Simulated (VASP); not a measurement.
# SnI2 (R3m) in VASP: single point with PBE

Aim: the single point of SnI2 with PBE.

Everything below comes from runs of VASP 6.6.1. Logs are shortened: lines on timing, memory, paths and dates and some standing lists are left out, and cuts for length are marked.

**1. The cell of the first run**

The structure is trigonal, space group R3m (No. 160). Conventional cell: a = 4.313 Å, b = 4.313 Å, c = 22.296 Å, α = 90.00°, β = 90.00°, γ = 120.00°. Within 4.4 Å of Sn (site symmetry 3m) lie 6 I at 3.21 Å and 6 Sn at 4.31 Å. Within 4.4 Å of I (site symmetry 3m) lie 3 Sn at 3.21 Å and 10 I at 4.06 to 4.31 Å. Within 4.4 Å of I (site symmetry 3m) lie 3 Sn at 3.21 Å and 10 I at 4.06 to 4.31 Å.

**2. Single point, PBE, non-collinear spin, zero start, spin-orbit coupling**

INCAR

```
  PREC = Accurate
  ENCUT = 520
  EDIFF = 1E-6
  ISMEAR = 0
  SIGMA = 0.01
  LREAL = False
  LASPH = True
  NELM = 150
  ALGO = Normal
  ISIF = 2
  LWAVE = False
  LCHARG = True
  MAGMOM = 0 0 0 0 0 0 0 0 0
  LORBIT = 11
  LSORBIT = True
  GGA_COMPAT = False
  LORBMOM = True
  GGA = PE
  LVHAR = True
  NBANDS = 41
```

KPOINTS

```
regular mesh
0
Gamma
  4 4 4
```

POSCAR

```
SnI2
1.0
    2.1567107550      1.2451775350      7.4319332263
   -2.1567107550      1.2451775350      7.4319332263
    0.0000000000     -2.4903550699      7.4319332263
Sn I
1 2
Direct
   -0.0000034434     -0.0000034434     -0.0000034434
    0.4243339606      0.4243339606      0.4243339606
    0.2423361495      0.2423361495      0.2423361495
```

Potentials or basis: VASP PAW PBE potentials, release 64 (Sn_d, I).

Run with:

```
$ cat potpaw_PBE.64/Sn_d/POTCAR potpaw_PBE.64/I/POTCAR > POTCAR
$ mpirun -np 1 vasp_ncl > vasp.out
```

OUTCAR:

```text
PREC = Accurate
   ENCUT = 520
   EDIFF = 1E-6
   ISMEAR = 0
   LREAL = False
   LASPH = True
   NELM = 150
   ISIF = 2
   LORBIT = 11
   LSORBIT = True
   GGA = PE

 ion  position               nearest neighbor table
   1  1.000  1.000  1.000-   3 3.21   3 3.21   3 3.21   2 3.21   2 3.21   2 3.21
   2  0.424  0.424  0.424-   1 3.21   1 3.21   1 3.21
   3  0.242  0.242  0.242-   1 3.21   1 3.21   1 3.21

  LATTYP: Found a trigonal (rhomboedric) cell.
 ALAT       =     7.8380801128
 COS(alpha) =     0.8485761069

  Lattice vectors:

 A1 = (   2.1567107550,   1.2451775350,   7.4319332263)
 A2 = (  -2.1567107550,   1.2451775350,   7.4319332263)
 A3 = (   0.0000000000,  -2.4903550699,   7.4319332263)

Analysis of symmetry for initial positions (statically):
=====================================================================
 Subroutine PRICEL returns:
 Original cell was already a primitive cell.

 Routine SETGRP: Setting up the symmetry group for a
 trigonal (rhombohedral) supercell.

 Subroutine GETGRP returns: Found  6 space group operations
 (whereof  6 operations were pure point group operations)
 out of a pool of 12 trial point group operations.

The static configuration has the point symmetry C_3v.

Analysis of symmetry for dynamics (positions and initial velocities):
=====================================================================
 Subroutine PRICEL returns:
 Original cell was already a primitive cell.

 Routine SETGRP: Setting up the symmetry group for a
 trigonal (rhombohedral) supercell.

 Subroutine GETGRP returns: Found  6 space group operations
 (whereof  6 operations were pure point group operations)
 out of a pool of 12 trial point group operations.

The dynamic configuration has the point symmetry C_3v.

Analysis of structural, dynamic, and magnetic symmetry:
=====================================================================
 Subroutine PRICEL returns:
 Original cell was already a primitive cell.

 Routine SETGRP: Setting up the symmetry group for a
 trigonal (rhombohedral) supercell.

 Subroutine GETGRP returns: Found  6 space group operations
 (whereof  6 operations were pure point group operations)
 out of a pool of 12 trial point group operations.

The overall configuration has the point symmetry C_3v.

 Subroutine INISYM returns: Found  6 space group operations
 (whereof  6 operations are pure point group operations),
 and found     1 'primitive' translations

----------------------------------------------------------------------------------------

                                     Primitive cell

  volume of cell :     119.7502

  direct lattice vectors                    reciprocal lattice vectors
     2.156710755  1.245177535  7.431933226     0.231834519  0.133849722  0.044851497
    -2.156710755  1.245177535  7.431933226    -0.231834519  0.133849722  0.044851497
     0.000000000 -2.490355070  7.431933226     0.000000000 -0.267699444  0.044851497

  length of vectors
     7.838080113  7.838080113  7.838080113     0.271430744  0.271430744  0.271430744

  position of ions in fractional coordinates (direct lattice)
     0.999996557  0.999996557  0.999996557
     0.424333961  0.424333961  0.424333961
     0.242336149  0.242336149  0.242336149

  ion indices of the primitive-cell ions
   primitive index   ion index
                 1           1
                 2           2
                 3           3

----------------------------------------------------------------------------------------

 KPOINTS: regular mesh

Automatic generation of k-mesh.
 Grid dimensions read from file:
 generate k-points for:    4    4    4

 Generating k-lattice:

[... 91 lines left out ...]
 NGX is ok and might be reduce to    60
   NGX = 29   NGY = 29   NGZ = 29

 number of electron      27.9999998 magnetization       0.0000000      0.0000000      0.0000000

 number of electron      27.9999998 magnetization       0.0000000     -0.0000000      0.0000000

 number of electron      27.9999998 magnetization      -0.0000000     -0.0000000      0.0000000

 number of electron      27.9999998 magnetization      -0.0000000     -0.0000000     -0.0000000

 Free energy of the ion-electron system (eV)
  ---------------------------------------------------
  ext. energy  EPLUGINS =         0.00000000
  ---------------------------------------------------
  free energy    TOTEN  =        -8.49361790 eV

  energy without entropy =       -8.49361790  energy(sigma->0) =       -8.49361790

 E-fermi :   3.6387     XC(G=0):  -8.2729

 val. band max:        3.5582537127   @ k =   0.5000   0.5000   0.5000
 cond. band min:       5.1512767481   @ k =   0.5000   0.0000   0.0000
 fundamental gap:      1.5930230355
 Fermi energy:         3.6387313934

 k-point     1 :       0.0000    0.0000    0.0000
  band No.  band energies     occupation
      1     -18.3892      1.00000
      2     -18.3892      1.00000
      3     -18.3644      1.00000
      4     -18.3644      1.00000
      5     -17.3588      1.00000
      6     -17.3588      1.00000
[... 849 lines left out ...]
     39      10.8691      0.00000
     40      10.8697      0.00000
 [bands above 40 left out]

------------------------ aborting loop because EDIFF is reached ----------------------------------------

  FORCE on cell =-STRESS in cart. coord.  units (eV):
  Direction    XX          YY          ZZ          XY          YZ          ZX
  --------------------------------------------------------------------------------------
  -------------------------------------------------------------------------------------
  Total        1.0643037      1.0643037      0.8240357      0.0000000      0.0000000      0.0000000
  in kB       14.2396694     14.2396694     11.0250449      0.0000000      0.0000000      0.0000000
  external PRESSURE =      13.1681279 kB  Pullay stress =       0.0000000 kB

 VOLUME and BASIS-vectors are now :
 -----------------------------------------------------------------------------
  energy-cutoff  :      520.00
  volume of cell :      119.75
      direct lattice vectors                 reciprocal lattice vectors
     2.156710755  1.245177535  7.431933226     0.231834519  0.133849722  0.044851497
    -2.156710755  1.245177535  7.431933226    -0.231834519  0.133849722  0.044851497
     0.000000000 -2.490355070  7.431933226     0.000000000 -0.267699444  0.044851497

 POSITION                                       TOTAL-FORCE (eV/Angst)
 -----------------------------------------------------------------------------------
      0.00000      0.00000     22.29572         0.000000     -0.000000     -0.002369
      0.00000      0.00000      9.46086         0.000000      0.000000      0.016764
      0.00000      0.00000      5.40308         0.000000     -0.000000     -0.014395
 -----------------------------------------------------------------------------------
    total drift:                               -0.000000      0.000000      0.000635

  FREE ENERGIE OF THE ION-ELECTRON SYSTEM (eV)
  ---------------------------------------------------
  free  energy   TOTEN  =        -8.4936179033 eV

  energy  without entropy=       -8.4936179033  energy(sigma->0) =       -8.49361790

 orbital moment (x)

 # of ion     p       d       tot
 ----------------------------------------
  1        -0.000  -0.000  -0.000
  2        -0.000  -0.000  -0.000
  3         0.000  -0.000  -0.000
 ----------------------------------------
           -0.000  -0.000  -0.000

 orbital moment (y)

 # of ion     p       d       tot
 ----------------------------------------
  1         0.000   0.000   0.000
  2        -0.000  -0.000  -0.000
  3        -0.000   0.000  -0.000
 ----------------------------------------
           -0.000  -0.000  -0.000

 orbital moment (z)

 # of ion     p       d       tot
 ----------------------------------------
  1         0.000  -0.000  -0.000
  2         0.000   0.000   0.000
  3         0.000   0.000   0.000
 ----------------------------------------
            0.000  -0.000  -0.000

 Spin-Orbit-Coupling matrix elements

 Ion:    1  E_soc:     -0.0854867
 l=   1
     0.0000000    -0.0076529    -0.0088734
    -0.0076529     0.0000000    -0.0076529
    -0.0088734    -0.0076529     0.0000000
 l=   2
     0.0000000    -0.0012433     0.0000000    -0.0012433    -0.0049479
    -0.0012433     0.0000000    -0.0036991    -0.0012449    -0.0012433
     0.0000000    -0.0036991     0.0000000    -0.0036991     0.0000000
    -0.0012433    -0.0012449    -0.0036991     0.0000000    -0.0012433
    -0.0049479    -0.0012433     0.0000000    -0.0012433     0.0000000
 l=   3
     0.0000000     0.0000000     0.0000000     0.0000000     0.0000000     0.0000000     0.0000000
     0.0000000     0.0000000     0.0000000     0.0000000     0.0000000     0.0000000     0.0000000
     0.0000000     0.0000000     0.0000000     0.0000000     0.0000000     0.0000000     0.0000000
     0.0000000     0.0000000     0.0000000     0.0000000     0.0000000     0.0000000     0.0000000
[... 29 lines left out ...]
 l=   2
     0.0000000    -0.0000042     0.0000000    -0.0000042    -0.0000072
    -0.0000042     0.0000000    -0.0000070     0.0000022    -0.0000042
     0.0000000    -0.0000070     0.0000000    -0.0000070     0.0000000
    -0.0000042     0.0000022    -0.0000070     0.0000000    -0.0000042
    -0.0000072    -0.0000042     0.0000000    -0.0000042     0.0000000
 l=   3
     0.0000000     0.0000000     0.0000000     0.0000000     0.0000000     0.0000000     0.0000000
     0.0000000     0.0000000     0.0000000     0.0000000     0.0000000     0.0000000     0.0000000
     0.0000000     0.0000000     0.0000000     0.0000000     0.0000000     0.0000000     0.0000000
     0.0000000     0.0000000     0.0000000     0.0000000     0.0000000     0.0000000     0.0000000
     0.0000000     0.0000000     0.0000000     0.0000000     0.0000000     0.0000000     0.0000000
     0.0000000     0.0000000     0.0000000     0.0000000     0.0000000     0.0000000     0.0000000
     0.0000000     0.0000000     0.0000000     0.0000000     0.0000000     0.0000000     0.0000000

 total charge

# of ion       s       p       d       tot
------------------------------------------
    1        1.438   0.590   9.976  12.005
    2        1.520   2.745   0.015   4.279
    3        1.519   2.746   0.015   4.280
--------------------------------------------------
tot          4.477   6.081  10.006  20.564

 magnetization (x)

# of ion       s       p       d       tot
------------------------------------------
    1        0.000   0.000   0.000   0.000
    2        0.000   0.000   0.000   0.000
    3        0.000   0.000   0.000   0.000
--------------------------------------------------
tot          0.000   0.000   0.000   0.000

 magnetization (y)

# of ion       s       p       d       tot
------------------------------------------
    1        0.000   0.000   0.000   0.000
    2        0.000   0.000   0.000   0.000
    3        0.000   0.000   0.000   0.000
--------------------------------------------------
tot          0.000   0.000   0.000   0.000

 magnetization (z)

# of ion       s       p       d       tot
------------------------------------------
    1        0.000   0.000   0.000   0.000
    2        0.000   0.000   0.000   0.000
    3        0.000   0.000   0.000   0.000
--------------------------------------------------
tot          0.000   0.000   0.000   0.000
```

Run time: 6.6 min. Hardware: 1 thread of Intel Xeon 6975P-C (Granite Rapids), shared host; peak memory 1.2 GiB.

Results:

| Property | Result |
| --- | --- |
| Free energy | -8.4936 eV |
| Pressure | 1.3 GPa |
| Largest force | 0.017 eV/Å |
| Net moment | 0.00 μB per cell |
| Valence electrons inside the program's atomic spheres | Sn 12.01; I 4.28 |

Forces on the atoms (eV/Å):
```
Sn   0.000  0.000 -0.002
I    0.000  0.000  0.017
I    0.000  0.000 -0.014
```

Moments on the atoms (μB; x, y, z):
```
Sn  0.00 0.00 0.00
I   0.00 0.00 0.00
I   0.00 0.00 0.00
```

Caveat: the k points lie up to 0.43 Å⁻¹ apart.
